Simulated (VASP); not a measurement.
# LaP (Fm-3m) in VASP: a series of runs

The runs below take LaP through single point, relaxation of cell and atoms, with r2SCAN.

All numbers are computed with VASP 6.6.1; they aren't measurements. Logs are shortened: lines on timing, memory, paths and dates and some standing lists are left out, and cuts for length are marked.

**1. The cell of the first run**

The structure is cubic, space group Fm-3m (No. 225). The conventional cell has a = 6.071 Å, b = 6.071 Å, c = 6.071 Å, α = 90.00°, β = 90.00°, γ = 90.00°. Within 4.0 Å of La (site symmetry m-3m) lie 6 P at 3.04 Å. Within 4.0 Å of P (site symmetry m-3m) lie 6 La at 3.04 Å.

**2. Single point, r2SCAN**

Input file POSCAR:

```
LaP
1.0
    0.0000000000      3.0357278594      3.0357278594
    3.0357278594      0.0000000000      3.0357278594
    3.0357278594      3.0357278594      0.0000000000
La P
1 1
Direct
    0.5000000000      0.5000000000      0.5000000000
    0.0000000000      0.0000000000      0.0000000000
```

Input file INCAR.step1:

```
SYSTEM = LaP
  PREC = Accurate
  ENCUT = 520
  ISMEAR = 0
  SIGMA = 0.01
  LREAL = .FALSE.
  LASPH = .TRUE.
  NELM = 100
  NBANDS = 15
  GGA = PE
  ALGO = Normal
  EDIFF = 1E-4
  LWAVE = .TRUE.
  LCHARG = .FALSE.
```

Input file INCAR.step2:

```
SYSTEM = LaP
  PREC = Accurate
  ENCUT = 520
  EDIFF = 1E-6
  ISMEAR = 0
  SIGMA = 0.01
  LREAL = .FALSE.
  LASPH = .TRUE.
  NELM = 100
  ALGO = Normal
  ISIF = 2
  LWAVE = .FALSE.
  LCHARG = .FALSE.
  METAGGA = R2SCAN
  LMIXTAU = .TRUE.
  NBANDS = 15
  ISTART = 1
```

Input file KPOINTS:

```
regular mesh
0
G
  10 10 10
  0 0 0
```

Potentials or basis: VASP PAW PBE potentials, release 64 (La, P).

Command:

```
cat potpaw_PBE.64/La/POTCAR potpaw_PBE.64/P/POTCAR > POTCAR
cp INCAR.step1 INCAR
mpirun -np 1 vasp_std > vasp.out
cp INCAR.step2 INCAR
mpirun -np 1 vasp_std > vasp.out
```

OUTCAR:

```text
SYSTEM = LaP
   PREC = Accurate
   ENCUT = 520
   EDIFF = 1E-6
   ISMEAR = 0
   LREAL = .FALSE.
   LASPH = .TRUE.
   NELM = 100
   ISIF = 2
   METAGGA = R2SCAN
   ISTART = 1

 ion  position               nearest neighbor table
   1  0.500  0.500  0.500-   2 3.04   2 3.04   2 3.04   2 3.04   2 3.04   2 3.04
   2  0.000  0.000  0.000-   1 3.04   1 3.04   1 3.04   1 3.04   1 3.04   1 3.04

  LATTYP: Found a face centered cubic cell.
 ALAT       =     6.0714557188

  Lattice vectors:

 A1 = (   0.0000000000,   3.0357278594,   3.0357278594)
 A2 = (   3.0357278594,   0.0000000000,   3.0357278594)
 A3 = (   3.0357278594,   3.0357278594,   0.0000000000)

Analysis of symmetry for initial positions (statically):
=====================================================================
 Subroutine PRICEL returns:
 Original cell was already a primitive cell.

 Routine SETGRP: Setting up the symmetry group for a
 face centered cubic supercell.

 Subroutine GETGRP returns: Found 48 space group operations
 (whereof 48 operations were pure point group operations)
 out of a pool of 48 trial point group operations.

The static configuration has the point symmetry O_h .

Analysis of symmetry for dynamics (positions and initial velocities):
=====================================================================
 Subroutine PRICEL returns:
 Original cell was already a primitive cell.

 Routine SETGRP: Setting up the symmetry group for a
 face centered cubic supercell.

 Subroutine GETGRP returns: Found 48 space group operations
 (whereof 48 operations were pure point group operations)
 out of a pool of 48 trial point group operations.

The dynamic configuration has the point symmetry O_h .

 Subroutine INISYM returns: Found 48 space group operations
 (whereof 48 operations are pure point group operations),
 and found     1 'primitive' translations

----------------------------------------------------------------------------------------

                                     Primitive cell

  volume of cell :      55.9524

  direct lattice vectors                    reciprocal lattice vectors
     0.000000000  3.035727859  3.035727859    -0.164705146  0.164705146  0.164705146
     3.035727859  0.000000000  3.035727859     0.164705146 -0.164705146  0.164705146
     3.035727859  3.035727859  0.000000000     0.164705146  0.164705146 -0.164705146

  length of vectors
     4.293167510  4.293167510  4.293167510     0.285277681  0.285277681  0.285277681

  position of ions in fractional coordinates (direct lattice)
     0.500000000  0.500000000  0.500000000
     0.000000000  0.000000000  0.000000000

  ion indices of the primitive-cell ions
   primitive index   ion index
                 1           1
                 2           2

----------------------------------------------------------------------------------------

 KPOINTS: regular mesh

Automatic generation of k-mesh.
 Grid dimensions read from file:
 generate k-points for:   10   10   10

 Generating k-lattice:

  Cartesian coordinates                     Fractional coordinates (reciprocal lattice)
    -0.016470515  0.016470515  0.016470515     0.100000000  0.000000000  0.000000000
     0.016470515 -0.016470515  0.016470515     0.000000000  0.100000000  0.000000000
     0.016470515  0.016470515 -0.016470515     0.000000000  0.000000000  0.100000000

  Length of vectors
     0.028527768  0.028527768  0.028527768

  Shift w.r.t. Gamma in fractional coordinates (k-lattice)
     0.000000000  0.000000000  0.000000000

 Subroutine IBZKPT returns following result:
 ===========================================

 Found     47 irreducible k-points:

 Following reciprocal coordinates:
            Coordinates               Weight
  0.000000  0.000000  0.000000      1.000000
  0.100000  0.000000  0.000000      8.000000
  0.200000  0.000000  0.000000      8.000000
  0.300000  0.000000  0.000000      8.000000
  0.400000  0.000000  0.000000      8.000000
  0.500000  0.000000  0.000000      4.000000
[... 16 lines left out ...]
  0.300000  0.300000  0.000000      6.000000
  0.400000  0.300000  0.000000     24.000000
 [... further k-points ...]
   k-points           NKPTS =     47   k-points in BZ     NKDIM =     47   number of bands    NBANDS=     15
   number of dos      NEDOS =    301   number of ions     NIONS =      2
   total plane-waves  NPLWV =  32768
   dimension x,y,z NGX =    32 NGY =   32 NGZ =   32
   dimension x,y,z NGXF=    64 NGYF=   64 NGZF=   64
   ions per type =               1   1
   NGX,Y,Z   is equivalent  to a cutoff of  12.39, 12.39, 12.39 a.u.
   NGXF,Y,Z  is equivalent  to a cutoff of  24.78, 24.78, 24.78 a.u.
 SYSTEM =  LaP
   PREC   = accura    normal or accurate (medium, high low for compatibility)
   ISTART =      1    job   : 0-new  1-cont  2-samecut
   ICHARG =      0    charge: 1-file 2-atom 10-const
   ISPIN  =      1    spin polarized calculation?
   LNONCOLLINEAR =      F non collinear calculations
   LSORBIT =      F    spin-orbit coupling
   LASPH  =      T    aspherical Exc in radial PAW
   ENCUT  =  520.0 eV  38.22 Ry    6.18 a.u.   7.98  7.98  7.98*2*pi/ulx,y,z
   NELM   =    100;   NELMIN=  2; NELMDL=  0     # of ELM steps
   EDIFF  = 0.1E-05   stopping-criterion for ELM
   LREAL  =      F    real-space projection
   EDIFFG = 0.1E-04   stopping-criterion for IOM
   NSW    =      0    number of steps for IOM
   IBRION =     -1    ionic relax: 0-MD 1-quasi-New 2-CG
   NFREE  =      0    steps in history (QN), initial steepest desc. (CG)
   ISIF   =      2    stress and relaxation
   ISYM   =      2    0-nonsym 1-usesym 2-fastsym
   POTIM  = 0.5000    time-step for ionic-motion
   TEBEG  =    0.0;   TEEND  =   0.0 temperature during run
   PSTRESS=    0.0 pullay stress
   NELECT =      16.0000    total number of electrons
   NUPDOWN=      -1.0000    fix difference up-down
   EMIN   =  10.00;   EMAX   =-10.00  energy-range for DOS
   EFERMI =   0.00;   METHOD = LEGACY
   ISMEAR =     0;   SIGMA  =   0.01  broadening in eV -4-tet -1-fermi 0-gaus
   EFERMI_NEDOS =   21; number of points for ismear=-14 and -15
   IALGO  =     38    algorithm
   IMIX   =      4    mixing-type and parameters
     AMIX     =   0.40;   BMIX     =  1.00
     AMIX_MAG =   1.60;   BMIX_MAG =  1.00
  volume/ion in A,a.u.               =      27.98       188.79
  Fermi-wavevector in a.u.,A,eV,Ry     =   1.078554  2.038172 15.827375  1.163279
  Thomas-Fermi vector in A             =   2.214496
   LORBIT       =      0    0 simple, 1 ext, 2 COOP (PROOUT), +10 PAW based schemes
   METAGGA = R2SCAN    functional components
   LHFCALC =     F    Hartree Fock is set to
   AEXX    =    0.0000 exact exchange contribution
   IVDW    =     0    specifies the selected vdW correction
   LEPSILON=     F    determine dielectric tensor
   LRPA    =     F    only Hartree local field effects (RPA)
 non-spin polarized calculation
 Gauss-broadening in eV      SIGMA  =   0.01
  energy-cutoff  :      520.00
  volume of cell :       55.95
 maximum number of plane-waves:      1524
   NGX = 15   NGY = 15   NGZ = 15

 number of electron      15.9999999 magnetization

 Free energy of the ion-electron system (eV)
  ---------------------------------------------------
  ext. energy  EPLUGINS =         0.00000000
  ---------------------------------------------------
  free energy    TOTEN  =       -42.37897379 eV

  energy without entropy =      -42.37897379  energy(sigma->0) =      -42.37897379

 E-fermi :   6.3598     XC(G=0): -10.0813

 val. band max:        6.3022150485   @ k =   0.0000   0.0000   0.0000
 cond. band min:       6.4104315117   @ k =   0.5000   0.5000   0.0000
 fundamental gap:      0.1082164632
 Fermi energy:         6.3598001106

 k-point     1 :       0.0000    0.0000    0.0000
  band No.  band energies     occupation
      1     -26.7255      2.00000
      2      -9.8141      2.00000
      3      -9.8141      2.00000
      4      -9.8141      2.00000
      5      -3.3064      2.00000
      6       6.3022      2.00000
      7       6.3022      2.00000
      8       6.3022      2.00000
      9       8.2777      0.00000
     10       8.2777      0.00000
     11       8.2777      0.00000
     12       9.0647      0.00000
     13       9.0647      0.00000
     14       9.2824      0.00000
     15       9.8463      0.00000

 k-point     2 :       0.1000    0.0000    0.0000
  band No.  band energies     occupation
      1     -26.7212      2.00000
      2      -9.8833      2.00000
      3      -9.8184      2.00000
      4      -9.8184      2.00000
      5      -3.1755      2.00000
      6       5.8555      2.00000
      7       6.0040      2.00000
      8       6.0040      2.00000
      9       8.2996      0.00000
     10       8.4211      0.00000
     11       8.4211      0.00000
     12       9.2905      0.00000
     13       9.2905      0.00000
     14       9.4103      0.00000
     15       9.8476      0.00000

 k-point     3 :       0.2000    0.0000    0.0000
  band No.  band energies     occupation
      1     -26.7098      2.00000
      2     -10.0558      2.00000
      3      -9.8296      2.00000
      4      -9.8296      2.00000
      5      -2.8308      2.00000
      6       4.9541      2.00000
      7       5.4404      2.00000
      8       5.4404      2.00000
      9       8.3848      0.00000
     10       8.7694      0.00000
     11       8.7694      0.00000
     12       9.5492      0.00000
     13       9.5492      0.00000
     14       9.6061      0.00000
     15       9.8510      0.00000
[... 343 lines left out ...]
 k-point    23 :       0.3000    0.3000    0.0000
  band No.  band energies     occupation
      1     -26.6862      2.00000
      2     -10.1668      2.00000
      3      -9.9341      2.00000
      4      -9.9341      2.00000
      5      -2.7105      2.00000
      6       4.2269      2.00000
      7       5.9421      2.00000
      8       5.9421      2.00000
      9       6.8725      0.00000
     10       9.4401      0.00000
     11       9.5386      0.00000
     12       9.5386      0.00000
     13       9.5722      0.00000
     14       9.7010      0.00000
     15      10.0309      0.00000

 k-point    24 :       0.4000    0.3000    0.0000
  band No.  band energies     occupation
      1     -26.6773      2.00000
      2     -10.2281      2.00000
      3      -9.9699      2.00000
      4      -9.9524      2.00000
      5      -2.6906      2.00000
      6       4.4154      2.00000
      7       5.6002      2.00000
      8       5.7775      2.00000
      9       7.0365      0.00000
     10       9.5153      0.00000
     11       9.5622      0.00000
     12       9.6052      0.00000
     13       9.6125      0.00000
     14       9.7346      0.00000
     15       9.9202      0.00000

 [... further k-points ...]

------------------------ aborting loop because EDIFF is reached ----------------------------------------

  FORCE on cell =-STRESS in cart. coord.  units (eV):
  Direction    XX          YY          ZZ          XY          YZ          ZX
  --------------------------------------------------------------------------------------
  -------------------------------------------------------------------------------------
  Total       -0.0614941     -0.0614941     -0.0614941      0.0000000      0.0000000      0.0000000
  in kB       -1.7608619     -1.7608619     -1.7608619      0.0000000      0.0000000      0.0000000
  external PRESSURE =      -1.7608619 kB  Pullay stress =       0.0000000 kB

 VOLUME and BASIS-vectors are now :
 -----------------------------------------------------------------------------
  energy-cutoff  :      520.00
  volume of cell :       55.95
      direct lattice vectors                 reciprocal lattice vectors
     0.000000000  3.035727859  3.035727859    -0.164705146  0.164705146  0.164705146
     3.035727859  0.000000000  3.035727859     0.164705146 -0.164705146  0.164705146
     3.035727859  3.035727859  0.000000000     0.164705146  0.164705146 -0.164705146

 POSITION                                       TOTAL-FORCE (eV/Angst)
 -----------------------------------------------------------------------------------
      3.03573      3.03573      3.03573        -0.000000     -0.000000      0.000000
      0.00000      0.00000      0.00000         0.000000      0.000000     -0.000000
 -----------------------------------------------------------------------------------
    total drift:                                0.000000     -0.000000      0.000000

  FREE ENERGIE OF THE ION-ELECTRON SYSTEM (eV)
  ---------------------------------------------------
  free  energy   TOTEN  =       -42.3789737875 eV

  energy  without entropy=      -42.3789737875  energy(sigma->0) =      -42.37897379
```

Wall time 12 min (1 thread of Intel Xeon 8259CL, shared host); peak memory 0.2 GiB.

What came out:

| Item | Value |
| --- | --- |
| Free energy | -42.3790 eV |
| Pressure | -0.2 GPa |
| Band gap on the k mesh | 0.11 eV (least direct gap 0.36 eV) |

Caveat: semilocal functionals underestimate gaps, and a narrow one can read as zero; the PAW data sets were made with another functional, which shifts forces and pressure a little; spin-orbit coupling is left out, which moves the levels of the heavy elements. A k mesh can miss the band edges.

(Continued in part 2 of 2.)
